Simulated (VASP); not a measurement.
# Ta8Br (Br/Ta(110)) in VASP: single point with PBE

Aim: the single point of Ta8Br (Br/Ta(110)) with PBE.

All numbers are computed with VASP 6.6.1; they aren't measurements. Logs are shortened: lines on timing, memory, paths and dates and some standing lists are left out, and cuts for length are marked.

### Step 1. The cell of the first run

The cell holds a slab with vacuum, 18 atoms: a = 5.733 Å, b = 5.733 Å, c = 27.460 Å, α = 90.00°, β = 90.00°, γ = 70.53°.

### Step 2. Single point, PBE

File INCAR:

```
SYSTEM = Ta8Br
PREC = Accurate ; ENCUT = 520
EDIFF = 1E-6 ; ISMEAR = -1
SIGMA = 0.1 ; LREAL = Auto
LASPH = .True. ; NELM = 80
ALGO = Normal ; ISIF = 2
LWAVE = .False. ; LCHARG = .True.
LDIPOL = .True. ; IDIPOL = 3
DIPOL = 0.5 0.5 0.477 ; GGA = PE
LVHAR = .True. ; LVACPOTAV = .True.
NBANDS = 110 ; KPAR = 4
```

File KPOINTS:

```
regular mesh
0
Gamma
  6 6 1
  0 0 0
```

File POSCAR:

```
Ta8Br
1.0
    4.6810468914     -3.3100000000      0.0000000000
    4.6810468914      3.3100000000      0.0000000000
    0.0000000000      0.0000000000     27.4604676772
Ta Br
16 2
Direct
    0.0000000000      0.0000000000      0.3277438719
    0.2500000000      0.2500000000      0.4129763404
   -0.0009351712     -0.0004545902      0.4966007921
    0.2585336694      0.2317180365      0.5825683155
    0.0000000000      0.5000000000      0.3277438719
    0.2500000000      0.7500000000      0.4129763404
    0.0004590939      0.4992330638      0.4992759064
    0.2418831012      0.7630177291      0.5810623466
    0.5000000000      0.0000000000      0.3277438719
    0.7500000000      0.2500000000      0.4129763404
    0.4990648288     -0.0004545902      0.4966007921
    0.7585336694      0.2317180365      0.5825683155
    0.5000000000      0.5000000000      0.3277438719
    0.7500000000      0.7500000000      0.4129763404
    0.5004590939      0.4992330638      0.4992759064
    0.7418831012      0.7630177291      0.5810623466
    0.4309855217      0.4491349400      0.6546963600
    0.9309855217      0.4491349400      0.6546963600
```

Potentials or basis: VASP PAW PBE potentials, release 64 (Ta_pv, Br).

On the command line:

```bash
$ cat potpaw_PBE.64/Ta_pv/POTCAR potpaw_PBE.64/Br/POTCAR > POTCAR
$ mpirun -np 4 vasp_std > vasp.out
```

OUTCAR:

```text
SYSTEM = Ta8Br
   PREC = Accurate
   ENCUT = 520
   EDIFF = 1E-6
   ISMEAR = -1
   LREAL = Auto
   LASPH = .True.
   NELM = 80
   ISIF = 2
   GGA = PE

 ion  position               nearest neighbor table
   1  0.000  0.000  0.328-   5 2.87   9 2.87   5 2.87   9 2.87   6 2.87  10 2.87  13 3.31  13 3.31
                             2 3.31  14 3.31
   2  0.250  0.250  0.413-  11 2.83  10 2.87   6 2.87   6 2.87  10 2.87   5 2.87   9 2.87   7 2.89
                             3 3.28  14 3.31  14 3.31   1 3.31  13 3.31  15 3.33
   3  0.999  1.000  0.497-   8 2.81  10 2.83   6 2.83  12 2.83  11 2.87  11 2.87   7 2.87   7 2.87
                            14 3.27  16 3.27   2 3.28   4 3.30  15 3.31  15 3.32
   4  0.259  0.232  0.583-  17 2.70   8 2.72  18 2.73  11 2.83  12 2.87  12 2.87   7 2.87   8 3.02
                            16 3.15   3 3.30  15 3.31  16 3.47
   5  0.000  0.500  0.328-   1 2.87  13 2.87   1 2.87  13 2.87   2 2.87  14 2.87   9 3.31   9 3.31
                             6 3.31  10 3.31
   6  0.250  0.750  0.413-   3 2.83   2 2.87  14 2.87   2 2.87  14 2.87  13 2.87   1 2.87  15 2.89
                            11 3.27  10 3.31  10 3.31   5 3.31   9 3.31   7 3.33
   7  0.000  0.499  0.499-  16 2.83  15 2.87  15 2.87   3 2.87   3 2.87   4 2.87   2 2.89  14 2.89
                             8 3.26  11 3.31  12 3.31  11 3.32  10 3.33   6 3.33
   8  0.242  0.763  0.581-  17 2.68   4 2.72   3 2.81  15 2.83  16 2.87  16 2.87   4 3.02  12 3.15
                             7 3.26  11 3.27  12 3.47
   9  0.500  0.000  0.328-   1 2.87  13 2.87  13 2.87   1 2.87   2 2.87  14 2.87   5 3.31   5 3.31
                             6 3.31  10 3.31
  10  0.750  0.250  0.413-   3 2.83   2 2.87  14 2.87  14 2.87   2 2.87  13 2.87   1 2.87  15 2.89
                            11 3.28   6 3.31   6 3.31   5 3.31   9 3.31   7 3.33
  11  0.499  1.000  0.497-  16 2.81   2 2.83  14 2.83   4 2.83   3 2.87   3 2.87  15 2.87  15 2.87
                             6 3.27   8 3.27  10 3.28  12 3.30   7 3.31   7 3.32
  12  0.759  0.232  0.583-  18 2.70  16 2.72  17 2.73   3 2.83   4 2.87   4 2.87  15 2.87  16 3.02
                             8 3.15  11 3.30   7 3.31   8 3.47
  13  0.500  0.500  0.328-   5 2.87   9 2.87   9 2.87   5 2.87   6 2.87  10 2.87   1 3.31   1 3.31
                             2 3.31  14 3.31
  14  0.750  0.750  0.413-  11 2.83  10 2.87   6 2.87  10 2.87   6 2.87   5 2.87   9 2.87   7 2.89
                             3 3.27   2 3.31   2 3.31   1 3.31  13 3.31  15 3.33
  15  0.500  0.499  0.499-   8 2.83   7 2.87   7 2.87  11 2.87  11 2.87  12 2.87  10 2.89   6 2.89
                            16 3.26   3 3.31   4 3.31   3 3.32   2 3.33  14 3.33
  16  0.742  0.763  0.581-  18 2.68  12 2.72  11 2.81   7 2.83   8 2.87   8 2.87  12 3.02   4 3.15
                            15 3.26   3 3.27   4 3.47
  17  0.431  0.449  0.655-   8 2.68   4 2.70  12 2.73
  18  0.931  0.449  0.655-  16 2.68  12 2.70   4 2.73

  LATTYP: Found a base centered orthorhombic cell.
 ALAT       =     6.6200000000
 B/A-ratio  =     1.4142135624
 C/A-ratio  =     4.1481068999

  Lattice vectors:

 A1 = (  -4.6810468914,  -3.3100000000,   0.0000000000)
[... 185 lines left out ...]
  volume/ion in A,a.u.               =      47.28       319.03
  Fermi-wavevector in a.u.,A,eV,Ry     =   0.993169  1.876817 13.420572  0.986384
  Thomas-Fermi vector in A             =   2.125032
   LORBIT       =      0    0 simple, 1 ext, 2 COOP (PROOUT), +10 PAW based schemes
   GGA     = PE    functional components
   LHFCALC =     F    Hartree Fock is set to
   AEXX    =    0.0000 exact exchange contribution
   IVDW    =     0    specifies the selected vdW correction
   LEPSILON=     F    determine dielectric tensor
   LRPA    =     F    only Hartree local field effects (RPA)
 non-spin polarized calculation
  energy-cutoff  :      520.00
  volume of cell :      850.96
 maximum number of plane-waves:     22954
 NGX is ok and might be reduce to    48
   NGX = 21   NGY = 21   NGZ =103

 dipolmoment           0.000000      0.000000      1.204253 electrons x Angstroem

 number of electron     189.9999998 magnetization

 dipolmoment           0.000000      0.000000     -0.162043 electrons x Angstroem

 Free energy of the ion-electron system (eV)
  ---------------------------------------------------
  ext. energy  EPLUGINS =         0.00000000
  ---------------------------------------------------
  free energy    TOTEN  =      -187.36116386 eV

  energy without entropy =     -186.68238887  energy(sigma->0) =     -187.02177636

 E-fermi :  -0.3595     XC(G=0):  -5.4795

 val. band max:       -0.3597426291   @ k =  -0.1667  -0.3333   0.0000
 cond. band min:      -0.3562469775   @ k =  -0.1667   0.3333   0.0000
 fundamental gap:      0.0034956516
 Fermi energy:        -0.3595054345

 k-point     1 :       0.0000    0.0000    0.0000
  band No.  band energies     occupation
      1     -35.0034      2.00000
      2     -35.0005      2.00000
      3     -34.9508      2.00000
      4     -34.8480      2.00000
      5     -34.8409      2.00000
      6     -34.8409      2.00000
[... 2189 lines left out ...]
    106       0.7211      0.00004
    107       0.9333      0.00000
 [bands above 107 left out]

------------------------ aborting loop because EDIFF is reached ----------------------------------------

  FORCE on cell =-STRESS in cart. coord.  units (eV):
  Direction    XX          YY          ZZ          XY          YZ          ZX
  --------------------------------------------------------------------------------------
  -------------------------------------------------------------------------------------
  Total        3.9188608     -3.3329734     -3.3752152     -5.5254090      0.0468271      0.0642396
  in kB        7.3783884     -6.2752860     -6.3548183    -10.4031797      0.0881656      0.1209496
  external PRESSURE =      -1.7505720 kB  Pullay stress =       0.0000000 kB

 VOLUME and BASIS-vectors are now :
 -----------------------------------------------------------------------------
  energy-cutoff  :      520.00
  volume of cell :      850.96
      direct lattice vectors                 reciprocal lattice vectors
     4.681046891 -3.310000000  0.000000000     0.106813713 -0.151057402  0.000000000
     4.681046891  3.310000000  0.000000000     0.106813713  0.151057402  0.000000000
     0.000000000  0.000000000 27.460467677     0.000000000  0.000000000  0.036415986

 POSITION                                       TOTAL-FORCE (eV/Angst)
 -----------------------------------------------------------------------------------
      0.00000      0.00000      9.00000         0.008286      0.005898      0.323578
      2.34052      0.00000     11.34052        -0.046475      0.055058     -0.368922
      9.35559      0.00159     13.63689        -0.002760      0.010361      0.003890
      2.29489     -0.08876     15.99760         0.008507     -0.018517      0.006359
      2.34052      1.65500      9.00000         0.011291      0.000674      0.413215
      4.68105      1.65500     11.34052         0.019937     -0.065300     -0.396514
[... 10 lines left out ...]
      4.11989      0.06007     17.97827        -0.006784      0.005443      0.005720
      6.46041     -1.59493     17.97827        -0.006784      0.005443      0.005720
 -----------------------------------------------------------------------------------
    total drift:                               -0.007468      0.000756     -0.006053

  FREE ENERGIE OF THE ION-ELECTRON SYSTEM (eV)
  ---------------------------------------------------
  free  energy   TOTEN  =      -187.3611638640 eV

  energy  without entropy=     -186.6823888655  energy(sigma->0) =     -187.02177636

 vacuum level on the upper side and lower side of the slab         3.492         4.439
```

OSZICAR:

```text
N       E                     dE             d eps       ncg     rms          rms(c)
DAV:   1     0.172810224177E+04    0.17281E+04   -0.10468E+05  5632   0.152E+03
DAV:   2    -0.947790402742E+02   -0.18229E+04   -0.17928E+04  5224   0.399E+02
DAV:   3    -0.196728776813E+03   -0.10195E+03   -0.97021E+02  5538   0.767E+01
[... 27 lines left out ...]
DAV:  31    -0.187361157373E+03   -0.48914E-05   -0.21070E-07  2752   0.161E-03    0.830E-04
DAV:  32    -0.187361160057E+03   -0.26835E-05   -0.12883E-07  2784   0.769E-04    0.529E-04
DAV:  33    -0.187361162130E+03   -0.20737E-05   -0.11381E-07  2704   0.107E-03    0.283E-04
DAV:  34    -0.187361163359E+03   -0.12288E-05   -0.90830E-08  2784   0.611E-04    0.400E-04
DAV:  35    -0.187361163864E+03   -0.50487E-06   -0.20939E-08  2560   0.406E-04
   1 F= -.18736116E+03 E0= -.18702178E+03  d E =-.678775E+00
```

Wall time 19 min (4 MPI ranks of Intel Xeon 6975P-C (Granite Rapids), shared host); peak memory 1.7 GiB.

Results:

```yaml
Free_energy: -187.3612 eV
Largest_force: 0.413 eV/Å
Band_gap_on_the_k_mesh: zero (band 95 reaches 0.02 eV, above the bottom of band 96 at -0.75 eV)
```

Forces on the atoms (eV/Å):
```
Ta   0.008  0.006  0.324
Ta  -0.046  0.055 -0.369
Ta  -0.003  0.010  0.004
Ta   0.009 -0.019  0.006
Ta   0.011  0.001  0.413
Ta   0.020 -0.065 -0.397
Ta  -0.017 -0.017  0.017
Ta   0.025  0.023 -0.004
Ta   0.008  0.006  0.324
Ta  -0.046  0.055 -0.369
Ta  -0.003  0.010  0.004
Ta   0.009 -0.019  0.006
Ta   0.011  0.001  0.413
Ta   0.020 -0.065 -0.397
Ta  -0.017 -0.017  0.017
Ta   0.025  0.023 -0.004
Br  -0.007  0.005  0.006
Br  -0.007  0.005  0.006
```

Levels at points of the mesh, in eV from the Fermi level:
| k point | band 93 | band 94 | band 95 | band 96 | band 97 | band 98 |
| --- | --- | --- | --- | --- | --- | --- |
| (0.00, 0.00, 0.00) | 0.17 | 0.23 | 0.38 | 0.50 | 0.59 | 1.04 |
| (0.50, 0.00, 0.00) | -0.37 | -0.37 | -0.35 | -0.35 | -0.09 | -0.09 |
| (0.00, 0.50, 0.00) | -0.40 | -0.35 | -0.30 | -0.27 | -0.18 | -0.18 |
| (0.50, 0.50, 0.00) | 0.03 | 0.03 | 0.16 | 0.16 | 0.31 | 0.31 |

Caveat: spin-orbit coupling is left out, which moves the levels of the heavy elements.
